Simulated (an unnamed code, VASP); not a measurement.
# Ru8F (F/Ru(0001)): VASP beside the unnamed code, part 2 of 3

One calculation is typed for both programs; each brings its own data sets. How far apart do they land? Of the first pair: The structure shown is the start of the unnamed-code relaxation below; VASP solves that cell, so the two are compared at the walk's first step.

VASP 6.6.1 and the unnamed code.

So far: The structure; the unnamed code: relaxation, PBE.

## Step 3: VASP: single point, PBE, start cell, pair 1

Level of this step: PBE, no spin polarisation; plane waves and PAW (Ru_pv, F) (VASP).

The same cell, functional, mesh and smearing now go to VASP, with its own data sets.

Lines of VASP's logs that name or quote its potential files are left out.

Input file INCAR:

```
SYSTEM = Ru8F
PREC = Accurate
ENCUT = 520
EDIFF = 1E-06
NELM = 120
ISMEAR = -1
SIGMA = 0.1
LREAL = .FALSE.
ALGO = Normal
GGA = PE
NBANDS = 147
LASPH = .TRUE.
LORBIT = 11
LWAVE = .FALSE.
LCHARG = .FALSE.
ISIF = 2
LDIPOL = .TRUE.
IDIPOL = 3
DIPOL = 0.5 0.5 0.493
LVHAR = .TRUE.
GGA_COMPAT = .FALSE.
NELMDL = -8
KPAR = 4
```

Input file POSCAR:

```
Ru8F
1.0
    5.4000000000      0.0000000000      0.0000000000
    2.7000000000      4.6765371804      0.0000000000
    0.0000000000      0.0000000000     25.7747633060
Ru F
16 2
Direct
    0.3333333042      0.3333333918      0.3491787642
    0.0000000001      0.0000000000      0.4321436386
    0.3333333042      0.3333333918      0.5158555616
    0.0000000001      0.0000000000      0.5967564403
    0.3333333673      0.8333332655      0.3491787642
    0.9999999562      0.5000000876      0.4321436386
    0.3333333673      0.8333332655      0.5158555616
    0.9999999562      0.5000000876      0.5967564403
    0.8333333042      0.3333333918      0.3491787642
    0.5000000000      0.0000000000      0.4321436386
    0.8333333042      0.3333333918      0.5158555616
    0.5000000000      0.0000000000      0.5967564403
    0.8333333673      0.8333332655      0.3491787642
    0.4999999562      0.5000000876      0.4321436386
    0.8333333673      0.8333332655      0.5158555616
    0.4999999562      0.5000000876      0.5967564403
    0.1666666521      0.1666666959      0.6508212239
    0.6666666521      0.1666666959      0.6508212239
```

Input file KPOINTS:

```
Automatic mesh
0
Gamma
6 6 1
0 0 0
```

The projector-augmented-wave data sets are Ru_pv and F (PBE family, release 64).

Run with:

```bash
mpirun -np 4 vasp_std
```

Numbers of over 12 decimals in the logs are rounded to 6 here.

Log:

```text
[banner, memory and clock lines left out]
running    4 mpi-ranks, on    1 nodes
 distrk:  each k-point on    1 cores,    4 groups
 distr:  one band on    1 cores,    1 groups

 POSCAR found type information on POSCAR RuF
 POSCAR found :  2 types and      18 ions
|                                                                             |
|               ----> ADVICE to this user running VASP <----                  |
|                                                                             |
|     You have a (more or less) 'large supercell' and for larger cells it     |
|     might be more efficient to use real-space projection operators.         |
|     Therefore, try LREAL= Auto in the INCAR file.                           |
|     Mind: For very accurate calculation, you might also keep the            |
|     reciprocal projection scheme (i.e. LREAL=.FALSE.).                      |
|                                                                             |

 LDA part: xc-table for (Slater+PW92), standard interpolation
 POSCAR, INCAR and KPOINTS ok, starting setup
 FFT: planning ... GRIDC
 FFT: planning ... GRID_SOFT
 FFT: planning ... GRID
 WAVECAR not read
 entering main loop
       N       E                     dE             d eps       ncg     rms          rms(c)
DAV:   1     0.255273805800E+04    0.25527E+04   -0.14727E+05  4830   0.153E+03
DAV:   2    -0.532441734967E+02   -0.26060E+04   -0.25044E+04  4158   0.457E+02
DAV:   3    -0.156976636508E+03   -0.10373E+03   -0.98858E+02  4467   0.861E+01
DAV:   4    -0.159970102314E+03   -0.29935E+01   -0.29756E+01  4380   0.128E+01
DAV:   5    -0.160115708895E+03   -0.14561E+00   -0.14555E+00  5124   0.230E+00
DAV:   6    -0.160117975440E+03   -0.22665E-02   -0.22663E-02  4617   0.308E-01
DAV:   7    -0.160118077509E+03   -0.10207E-03   -0.10207E-03  5092   0.576E-02
DAV:   8    -0.160118081209E+03   -0.36999E-05   -0.36998E-05  4124   0.967E-03    0.494E+01
DAV:   9    -0.159321771405E+03    0.79631E+00   -0.55349E+01  4215   0.343E+01    0.390E+01
DAV:  10    -0.356398498263E+03   -0.19708E+03   -0.22439E+02  4899   0.978E+01    0.994E+01
DAV:  11    -0.164259439475E+03    0.19214E+03   -0.16072E+02  4769   0.564E+01    0.376E+01
DAV:  12    -0.180901120264E+03   -0.16642E+02   -0.10097E+02  4747   0.423E+01    0.439E+01
DAV:  13    -0.150285397789E+03    0.30616E+02   -0.22871E+01  4572   0.247E+01    0.152E+01
DAV:  14    -0.148692236780E+03    0.15932E+01   -0.10131E+01  4385   0.141E+01    0.855E+00
[...]
DAV:  32    -0.148093074647E+03   -0.43836E-04   -0.22728E-06  2896   0.451E-03    0.403E-03
DAV:  33    -0.148093089370E+03   -0.14723E-04   -0.60758E-07  2616   0.290E-03    0.224E-03
DAV:  34    -0.148093095686E+03   -0.63162E-05   -0.60913E-07  2686   0.125E-03    0.230E-03
DAV:  35    -0.148093099829E+03   -0.41430E-05   -0.18999E-07  2409   0.146E-03    0.788E-04
DAV:  36    -0.148093102278E+03   -0.24491E-05   -0.67545E-08  2212   0.802E-04    0.907E-04
DAV:  37    -0.148093104401E+03   -0.21223E-05   -0.63366E-08  2264   0.754E-04    0.384E-04
DAV:  38    -0.148093106321E+03   -0.19198E-05   -0.88891E-08  2376   0.489E-04    0.561E-04
DAV:  39    -0.148093106569E+03   -0.24808E-06   -0.14687E-08  2164   0.279E-04
   1 F= -.14809311E+03 E0= -.14777717E+03  d E =-.631871E+00
```

Parts of OUTCAR (step 3):

```text
ion  position               nearest neighbor table
   1  0.333  0.333  0.349-  14 2.65   6 2.65  10 2.65   5 2.70  13 2.70   9 2.70   9 2.70  13 2.70
                             5 2.70
   2  0.000  0.000  0.432-   5 2.65  13 2.65   9 2.65   7 2.66  15 2.66  11 2.66  14 2.70   6 2.70
                            10 2.70  10 2.70   6 2.70  14 2.70
   3  0.333  0.333  0.516-  16 2.60   8 2.60  12 2.60  14 2.66   6 2.66  10 2.66   7 2.70  15 2.70
                            11 2.70  11 2.70  15 2.70   7 2.70
   4  0.000  0.000  0.597-  17 2.09  18 2.09   7 2.60  15 2.60  11 2.60  16 2.70   8 2.70  12 2.70
                            12 2.70   8 2.70  16 2.70
   5  0.333  0.833  0.349-  14 2.65  10 2.65   2 2.65   1 2.70   9 2.70  13 2.70  13 2.70   9 2.70
                             1 2.70
   6  1.000  0.500  0.432-  13 2.65   9 2.65   1 2.65  15 2.66  11 2.66   3 2.66  10 2.70   2 2.70
                            14 2.70  14 2.70   2 2.70  10 2.70
   7  0.333  0.833  0.516-  16 2.60  12 2.60   4 2.60  14 2.66  10 2.66   2 2.66   3 2.70  11 2.70
                            15 2.70  15 2.70  11 2.70   3 2.70
   8  1.000  0.500  0.597-  17 2.09  15 2.60  11 2.60   3 2.60  12 2.70   4 2.70  16 2.70  16 2.70
                             4 2.70  12 2.70
   9  0.833  0.333  0.349-   6 2.65  14 2.65   2 2.65  13 2.70   5 2.70   1 2.70   1 2.70   5 2.70
                            13 2.70
  10  0.500  0.000  0.432-   5 2.65  13 2.65   1 2.65   7 2.66  15 2.66   3 2.66  14 2.70   6 2.70
                             2 2.70   2 2.70  14 2.70   6 2.70
  11  0.833  0.333  0.516-   8 2.60  16 2.60   4 2.60   6 2.66  14 2.66   2 2.66  15 2.70   7 2.70
                             3 2.70   3 2.70   7 2.70  15 2.70
  12  0.500  0.000  0.597-  17 2.09  18 2.09   7 2.60  15 2.60   3 2.60   8 2.70  16 2.70   4 2.70
                             4 2.70  16 2.70   8 2.70
  13  0.833  0.833  0.349-   6 2.65   2 2.65  10 2.65   9 2.70   1 2.70   5 2.70   5 2.70   1 2.70
                             9 2.70
  14  0.500  0.500  0.432-   5 2.65   1 2.65   9 2.65   7 2.66   3 2.66  11 2.66   2 2.70  10 2.70
                             6 2.70   6 2.70  10 2.70   2 2.70
  15  0.833  0.833  0.516-   8 2.60  12 2.60   4 2.60   6 2.66  10 2.66   2 2.66  11 2.70   3 2.70
                             7 2.70   7 2.70   3 2.70  11 2.70
  16  0.500  0.500  0.597-  18 2.09   7 2.60   3 2.60  11 2.60   4 2.70  12 2.70   8 2.70   8 2.70
                            12 2.70   4 2.70
  17  0.167  0.167  0.651-   4 2.09  12 2.09   8 2.09
  18  0.667  0.167  0.651-  12 2.09   4 2.09  16 2.09

  LATTYP: Found a hexagonal cell.
 ALAT       =     5.4000000000
 C/A-ratio  =     4.7731043160

 Subroutine GETGRP returns: Found  2 space group operations
 (whereof  2 operations were pure point group operations)

The static configuration has the point symmetry C_1h.

 Found     13 irreducible k-points:

   k-points           NKPTS =     13   k-points in BZ     NKDIM =     13   number of bands    NBANDS=    147

   dimension x,y,z NGX =    40 NGY =   40 NGZ =  192
   dimension x,y,z NGXF=    80 NGYF=   80 NGZF=  384

   ENCUT  =  520.0 eV  38.22 Ry    6.18 a.u.  10.04 10.04 47.92*2*pi/ulx,y,z

   NELECT =     238.0000    total number of electrons

 k-points in reciprocal lattice and weights: Automatic mesh
   0.00000000  0.00000000  0.00000000       0.028
   0.16666667  0.00000000  0.00000000       0.111
   0.00000000  0.16666667  0.00000000       0.056
   0.33333333  0.00000000  0.00000000       0.111
   0.00000000  0.33333333  0.00000000       0.056
   0.50000000  0.00000000  0.00000000       0.056
   0.00000000  0.50000000  0.00000000       0.028
   0.33333333  0.16666667  0.00000000       0.056
   0.16666667  0.33333333  0.00000000       0.111
   0.50000000  0.16666667  0.00000000       0.111
   0.33333333  0.50000000  0.00000000       0.111
  -0.16666667  0.33333333  0.00000000       0.111
  -0.33333333  0.33333333  0.00000000       0.056

 dipolmoment           0.000000      0.000000      0.022439 electrons x Angstroem

 average (electrostatic) potential at core
       1 -78.5805       2 -79.0427       3 -79.1273       4 -79.0704       5 -78.5775
       6 -79.0314       7 -78.9543       8 -78.7661       9 -78.5805      10 -79.0427
      11 -79.1273      12 -79.0704      13 -78.5775      14 -79.0314      15 -78.9543
      16 -78.7661      17 -80.2919      18 -80.2919

 E-fermi :   1.1529

 k-point     1 :       0.0000    0.0000    0.0000
  band No.  band energies     occupation
    ...
    108       0.2507      1.99976
    109       0.2804      1.99968
    110       1.1866      0.83335
    111       1.1967      0.78469
    112       1.2081      0.73093
    113       1.3766      0.19307
    114       1.3815      0.18471
    115       1.4066      0.14670
    116       1.4578      0.09059
    117       1.8376      0.00212
    ...

 k-point     2 :       0.1667    0.0000    0.0000
  band No.  band energies     occupation
    ...
    112       0.9829      1.69129
    113       1.1400      1.06451
    114       1.1502      1.01374
    115       1.2243      0.65763
    116       1.2567      0.52305
    117       1.3833      0.18171
    118       1.5049      0.05753
    119       1.6433      0.01473
    120       1.8313      0.00226
    121       1.9658      0.00059
    ...

 k-point     3 :       0.0000    0.1667    0.0000
  band No.  band energies     occupation
    ...
    111       0.8361      1.91925
    112       0.9819      1.69374
    113       1.1517      1.00644
    114       1.1813      0.85911
    115       1.2300      0.63286
    116       1.3157      0.32839
    117       1.3606      0.22287
    118       1.4251      0.12341
    119       1.6259      0.01751
    120       1.9071      0.00106
    ...

  Total        2.0537873      1.0714311      5.8538958      0.0000000      0.1173962      0.0000000
  in kB        5.0553731      2.6373149     14.4092950      0.0000000      0.2889694      0.0000000
  external PRESSURE =       7.3673277 kB  Pullay stress =       0.0000000 kB

  energy-cutoff  :      520.00
  volume of cell :      650.90
      direct lattice vectors                 reciprocal lattice vectors
     5.400000000  0.000000000  0.000000000     0.185185185 -0.106916717  0.000000000
     2.700000000  4.676537180  0.000000000     0.000000000  0.213833433  0.000000000
     0.000000000  0.000000000 25.774763306     0.000000000  0.000000000  0.038797640

 POSITION                                       TOTAL-FORCE (eV/Angst)
 -----------------------------------------------------------------------------------
      2.70000      1.55885      9.00000         0.000000     -0.040196      0.465548
      0.00000      0.00000     11.13840         0.000000     -0.065958     -0.648837
      2.70000      1.55885     13.29606        -0.000000      0.147978     -0.403310
      0.00000      0.00000     15.38126         0.000000     -1.113240     -1.813414
      4.05000      3.89711      9.00000        -0.000000      0.066347      0.500546
      6.75000      2.33827     11.13840        -0.000000      0.005614     -0.419819
      4.05000      3.89711     13.29606        -0.000000      0.031607      0.167208
      6.75000      2.33827     15.38126        -0.000000      0.721017     -0.862588
      5.40000      1.55885      9.00000         0.000000     -0.040196      0.465548
      2.70000      0.00000     11.13840         0.000000     -0.065958     -0.648837
      5.40000      1.55885     13.29606        -0.000000      0.147978     -0.403310
      2.70000      0.00000     15.38126         0.000000     -1.113240     -1.813414
      6.75000      3.89711      9.00000        -0.000000      0.066347      0.500546
      4.05000      2.33827     11.13840        -0.000000      0.005614     -0.419819
      6.75000      3.89711     13.29606        -0.000000      0.031607      0.167208
      4.05000      2.33827     15.38126        -0.000000      0.721017     -0.862588
      1.35000      0.77942     16.77476        -0.000000      0.246833      3.014667
      4.05000      0.77942     16.77476        -0.000000      0.246833      3.014667
 -----------------------------------------------------------------------------------
    total drift:                               -0.000006      0.000040     -0.003796

  FREE ENERGIE OF THE ION-ELECTRON SYSTEM (eV)
  ---------------------------------------------------
  free  energy   TOTEN  =      -148.0931065686 eV

  energy  without entropy=     -147.4612354647  energy(sigma->0) =     -147.77717102

 vacuum level on the upper side and lower side of the slab         6.349         6.188

 total charge
# of ion       s       p       d       tot
------------------------------------------
    1        0.388   6.215   5.940  12.543
    2        0.404   6.313   5.937  12.653
    3        0.407   6.326   5.937  12.669
    4        0.364   6.262   5.981  12.607
    5        0.388   6.216   5.940  12.543
    6        0.404   6.312   5.938  12.654
    7        0.412   6.327   5.963  12.703
    8        0.375   6.241   6.000  12.616
    9        0.388   6.215   5.940  12.543
   10        0.404   6.313   5.937  12.653
   11        0.407   6.326   5.937  12.669
   12        0.364   6.262   5.981  12.607
   13        0.388   6.216   5.940  12.543
   14        0.404   6.312   5.938  12.654
   15        0.412   6.327   5.963  12.703
   16        0.375   6.241   6.000  12.616
   17        1.745   4.325   0.000   6.071
   18        1.745   4.325   0.000   6.071
--------------------------------------------------
tot          9.775 109.072  95.270 214.117

[... 3 further parts left out ...]
```

This run has no spin polarisation, so a moment on Ru, if there is one, isn't seen.

## Step 4: Comparison

Known differences besides the potentials themselves: the data sets hold 270 valence electrons in the unnamed code (on its PAW soft_1 files) and 238 in VASP; the cutoff is 420 eV in the unnamed code and 520 eV in VASP. Total energies have different zeros and are not compared.

Forces on 7 of the 18 atoms, those with the largest forces and the largest differences (eV/Å; atoms numbered as in POSCAR):

```
atom        unnamed x, y, z           VASP x, y, z
 Ru2  0.000, -0.066, -0.648  0.000, -0.066, -0.649
 Ru4  0.000, -1.077, -1.774  0.000, -1.113, -1.813
 Ru8   0.000, 0.681, -0.846   0.000, 0.721, -0.863
Ru12  0.000, -1.077, -1.774  0.000, -1.113, -1.813
Ru16   0.000, 0.681, -0.846   0.000, 0.721, -0.863
 F17    0.000, 0.249, 2.946    0.000, 0.247, 3.015
 F18    0.000, 0.249, 2.946    0.000, 0.247, 3.015
```

The forces differ by 19 meV/Å r.m.s., which is 2.4 % of the r.m.s. force of 0.775 eV/Å (both taken over all components). Where the cell holds vacuum, a pressure given here is an average over it and none of the material.

## Step 5: unnamed code: relaxation, PBE

This run makes the geometry at which the two programs are then compared.

The structure compared here is the end of the unnamed-code relaxation.

This is the run of step 2 again, met here at its other cell.

(Part 2 of 3 ends here.)

[Lines on the potential files, build, host, timing and source positions are cut from VASP's logs without a mark.]

[Logs are printed without paths, hosts, clocks, repeated set-up lines and the standing remarks that a program may print on its own settings, such as how far it seeks lower states.]

[Hosts, paths, dates, database ids (printed as entryN), source tags and the programs' standing remarks are cut or masked in the printed files.]

[VASP runs that did not converge can be left out without a line of their own.]
